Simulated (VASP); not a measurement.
Level of theory: modified Becke-Johnson potential (mBJ), VASP's LDA PAW potentials (set 64) (plane waves; VASP).

Input for VASP

KPOINTS_OPT:
```
k-points along high-symmetry lines
15
Line-mode
Reciprocal
  0.000000   0.000000   0.000000 ! GAMMA
  0.500000   0.500000   0.000000 ! S

  0.000000   0.000000   0.000000 ! GAMMA
  0.000000   0.000000   0.500000 ! Z

  0.000000   0.000000   0.000000 ! GAMMA
  0.500000   0.000000   0.000000 ! X

  0.000000   0.000000   0.000000 ! GAMMA
  0.000000   0.500000   0.000000 ! Y

  0.000000   0.000000   0.000000 ! GAMMA
  0.500000   0.000000   0.500000 ! U

  0.000000   0.000000   0.000000 ! GAMMA
  0.000000   0.500000   0.500000 ! T

  0.500000   0.500000   0.000000 ! S
  0.500000   0.500000   0.500000 ! R

  0.000000   0.000000   0.500000 ! Z
  0.500000   0.500000   0.500000 ! R
```

**KPOINTS**
```
Automatic mesh
0
Gamma
 5 5 4
0 0 0
```

File POSCAR:
```
Sn
1
    4.5715778350     0.0000000000     0.0000000000
    0.0000000000     4.5715778350     0.0000000000
    0.0000000000     0.0000000000     6.4513797065
Sn
4
Direct
  0.0000000000   0.0000000000   0.0000000000
  0.5000000000   0.0000000000   0.2500000000
  0.5000000000   0.5000000000   0.5000000000
  0.0000000000   0.5000000000   0.7500000000
```

**INCAR**
```
ALGO=Normal
EDIFF=1E-6
ENCUT=400
ISIF=0
ISMEAR=0
LASPH=.True.
LCHARG=.False.
LMAXMIX=4
LMIXTAU=.True.
LORBIT=11
LREAL=.False.
LWAVE=.False.
METAGGA=MBJ
NELM=200
PREC=Accurate
SIGMA=0.05
SYSTEM=Sn
```

POTCAR, in this order: Sn_d (LDA.64 set). Program: vasp_std. Read from the step before: WAVECAR.

What VASP printed:

**OUTCAR**
```
 ion  position               nearest neighbor table
   1  0.000  0.000  0.000-   2 2.80   4 2.80   4 2.80   2 2.80
   2  0.500  0.000  0.250-   1 2.80   3 2.80   3 2.80   1 2.80
   3  0.500  0.500  0.500-   2 2.80   4 2.80   2 2.80   4 2.80
   4  0.000  0.500  0.750-   1 2.80   3 2.80   1 2.80   3 2.80
  LATTYP: Found a simple tetragonal cell.
 ALAT       =     4.5715778350
 C/A-ratio  =     1.4111932334
 Subroutine PRICEL returns following result:
  LATTYP: Found a body centered tetragonal cell.
 ALAT       =     4.5715778350
 C/A-ratio  =     1.4111932334
 Subroutine GETGRP returns: Found 16 space group operations
The static configuration has the point symmetry D_2d.
 The point group associated with its full space group is D_4h.
The dynamic configuration has the point symmetry D_2d.
 Subroutine INISYM returns: Found 16 space group operations
 Subroutine IBZKPT returns following result:
 Found     18 irreducible k-points:

 Following reciprocal coordinates:
            Coordinates               Weight
  0.000000  0.000000  0.000000      1.000000
  0.200000  0.000000  0.000000      4.000000
  0.400000  0.000000  0.000000      4.000000
...
```

### OSZICAR
```
       N       E                     dE             d eps       ncg     rms          rms(c)
DAV:   1    -0.316812857488E+03   -0.31681E+03   -0.33560E+00  1599   0.211E+01    0.175E+00
DAV:   2    -0.317039211772E+03   -0.22635E+00   -0.16059E+00  1190   0.761E+00    0.225E+00
DAV:   3    -0.316916036534E+03    0.12318E+00   -0.99309E-02  1802   0.173E+00    0.217E+00
DAV:   4    -0.315957671564E+03    0.95836E+00   -0.86334E-01  1358   0.766E+00    0.579E-01
DAV:   5    -0.315940364183E+03    0.17307E-01   -0.65110E-01  1314   0.646E+00    0.518E-01
DAV:   6    -0.315580726313E+03    0.35964E+00   -0.16317E-01  1198   0.361E+00    0.374E-01
DAV:   7    -0.315610332776E+03   -0.29606E-01   -0.60056E-03  1201   0.674E-01    0.282E-01
DAV:   8    -0.315602611081E+03    0.77217E-02   -0.29905E-04  1943   0.909E-02    0.272E-01
DAV:   9    -0.315615689786E+03   -0.13079E-01   -0.12369E-03  1445   0.392E-01    0.205E-01
DAV:  10    -0.315579825041E+03    0.35865E-01   -0.35306E-03  1513   0.586E-01    0.100E-01
DAV:  11    -0.315588563541E+03   -0.87385E-02   -0.12458E-03  1193   0.175E-01    0.961E-02
DAV:  12    -0.315588012972E+03    0.55057E-03   -0.35372E-05  1348   0.590E-02    0.974E-02
DAV:  13    -0.315638930449E+03   -0.50917E-01   -0.16398E-03  1608   0.481E-01    0.111E-01
DAV:  14    -0.315590611292E+03    0.48319E-01   -0.72588E-04  1328   0.162E-01    0.611E-02
DAV:  15    -0.315565352045E+03    0.25259E-01   -0.67485E-04  1434   0.284E-01    0.342E-02
DAV:  16    -0.315562886668E+03    0.24654E-02   -0.11635E-04  1230   0.674E-02    0.315E-02
DAV:  17    -0.315573335662E+03   -0.10449E-01   -0.15383E-05  1137   0.210E-02    0.158E-02
DAV:  18    -0.315584300866E+03   -0.10965E-01   -0.19296E-05  1232   0.220E-02    0.249E-03
DAV:  19    -0.315589195713E+03   -0.48948E-02   -0.50424E-06  1013   0.149E-02    0.684E-03
DAV:  20    -0.315588580812E+03    0.61490E-03   -0.17745E-06   758   0.166E-02    0.486E-03
DAV:  21    -0.315587573769E+03    0.10070E-02   -0.79343E-07   756   0.741E-03    0.272E-03
DAV:  22    -0.315586615874E+03    0.95789E-03   -0.97496E-07   748   0.924E-03    0.368E-04
DAV:  23    -0.315586678485E+03   -0.62611E-04   -0.23893E-07   608   0.348E-03    0.318E-04
DAV:  24    -0.315586776705E+03   -0.98220E-04   -0.10853E-07   608   0.230E-03    0.401E-04
DAV:  25    -0.315586680427E+03    0.96279E-04   -0.85756E-08   604   0.219E-03    0.264E-04
DAV:  26    -0.315586716619E+03   -0.36193E-04   -0.45524E-08   603   0.128E-03    0.263E-04
DAV:  27    -0.315586766657E+03   -0.50037E-04   -0.21350E-08   603   0.828E-04    0.202E-04
DAV:  28    -0.315586794169E+03   -0.27512E-04   -0.12461E-08   603   0.711E-04    0.127E-04
DAV:  29    -0.315586860479E+03   -0.66311E-04   -0.58879E-09   603   0.619E-04    0.561E-05
DAV:  30    -0.315586857397E+03    0.30829E-05   -0.35328E-09   603   0.343E-04    0.589E-05
DAV:  31    -0.315586860043E+03   -0.26468E-05   -0.20473E-09   603   0.255E-04    0.581E-05
DAV:  32    -0.315586868339E+03   -0.82957E-05   -0.12447E-09   603   0.179E-04    0.543E-05
DAV:  33    -0.315586869098E+03   -0.75918E-06   -0.71545E-10   603   0.138E-04
   1 F= -.31558687E+03 E0= -.31558650E+03  d E =-.737356E-03
       N       E                     dE             ncg
       N       E                     dE             ncg
       N       E                     dE             ncg
       N       E                     dE             ncg
       N       E                     dE             ncg
       N       E                     dE             ncg
       N       E                     dE             ncg
```

File OUTCAR:
```
------------------------ aborting loop because EDIFF is reached ----------------------------------------
  volume of cell :      134.83
      direct lattice vectors                 reciprocal lattice vectors
     4.571577835  0.000000000  0.000000000     0.218742858  0.000000000  0.000000000
     0.000000000  4.571577835  0.000000000     0.000000000  0.218742858  0.000000000
     0.000000000  0.000000000  6.451379707     0.000000000  0.000000000  0.155005603
 POSITION                                       TOTAL-FORCE (eV/Angst)
 -----------------------------------------------------------------------------------
      0.00000      0.00000      0.00000        -0.000000     -0.000000     -0.000000
      2.28579      0.00000      1.61284         0.000000     -0.000000      0.000000
      2.28579      2.28579      3.22569        -0.000000      0.000000     -0.000000
      0.00000      2.28579      4.83853         0.000000      0.000000     -0.000000
 -----------------------------------------------------------------------------------
    total drift:                                0.000000      0.000000      0.000000
  FREE ENERGIE OF THE ION-ELECTRON SYSTEM (eV)
  ---------------------------------------------------
  free  energy   TOTEN  =      -315.5868690982 eV

  energy  without entropy=     -315.5861317423  energy(sigma->0) =     -315.58650042

     CMBJ =    1.0000

     CMBJA=   -0.0120

     CMBJB=    1.0230

     CMBJE=    0.5000

    CMBJ =    1.1988

 total charge

# of ion       s       p       d       tot
------------------------------------------
    1        1.044   1.274   9.963  12.282
    2        1.044   1.274   9.963  12.282
    3        1.044   1.274   9.963  12.282
    4        1.044   1.274   9.963  12.282
--------------------------------------------------
tot          4.178   5.097  39.854  49.128
```
(Selected blocks of OUTCAR.)

### OUTCAR
```
 val. band max:        5.8880560129   @ k =   0.0000   0.0000   0.0000

 cond. band min:       6.4750682799   @ k =   0.4000   0.0000   0.5000


 Fermi energy:         5.8891871489

 k-point     1 :       0.0000    0.0000    0.0000
  band No.  band energies     occupation
      1     -16.5027      2.00000
      2     -16.5027      2.00000
      3     -16.4517      2.00000
      4     -16.4517      2.00000
      5     -16.4489      2.00000
      6     -16.3620      2.00000
      7     -16.3546      2.00000
      8     -16.3519      2.00000
      9     -16.3519      2.00000
     10     -16.1961      2.00000
     11     -16.1961      2.00000
     12     -16.1323      2.00000
     13     -16.1323      2.00000
     14     -16.0812      2.00000
     15     -16.0812      2.00000
     16     -16.0763      2.00000
     17     -16.0497      2.00000
     18     -16.0409      2.00000
     19     -16.0063      2.00000
     20     -16.0063      2.00000
     21      -4.7517      2.00000
     22      -1.6054      2.00000
     23      -1.6054      2.00000
     24       3.3468      2.00000
     25       3.3468      2.00000
     26       5.7255      2.00000
     27       5.8660      1.48730
     28       5.8660      1.48718
     29       5.8881      1.02552
     30       6.9765      0.00000
     31       6.9765      0.00000
     32       8.0947      0.00000
     33       8.1001      0.00000

 k-point     2 :       0.2000    0.0000    0.0000
  band No.  band energies     occupation
      1     -16.5188      2.00000
      2     -16.5024      2.00000
      3     -16.4669      2.00000
      4     -16.4609      2.00000
      5     -16.4450      2.00000
      6     -16.3522      2.00000
      7     -16.3450      2.00000
      8     -16.3296      2.00000
      9     -16.2956      2.00000
     10     -16.2073      2.00000
     11     -16.1903      2.00000
     12     -16.1889      2.00000
     13     -16.1326      2.00000
     14     -16.1056      2.00000
     15     -16.1025      2.00000
...
```

mBJ is a potential without an energy functional, so only the levels count. Unless said otherwise, spin-orbit coupling is left out, though it shifts the bands of the heavy elements here.

The compound is Sn in the diamond structure, grey tin, stable below 13 °C. This cell is slightly tetragonal: its c/a of 1.4112 lies just below the √2 of the cubic crystal. It has no gap: levels 27 to 29 at Γ are partly filled, so the distance between the band edges that VASP prints isn't a band gap. The four-atom cell also folds the bands of the two-atom primitive cell.
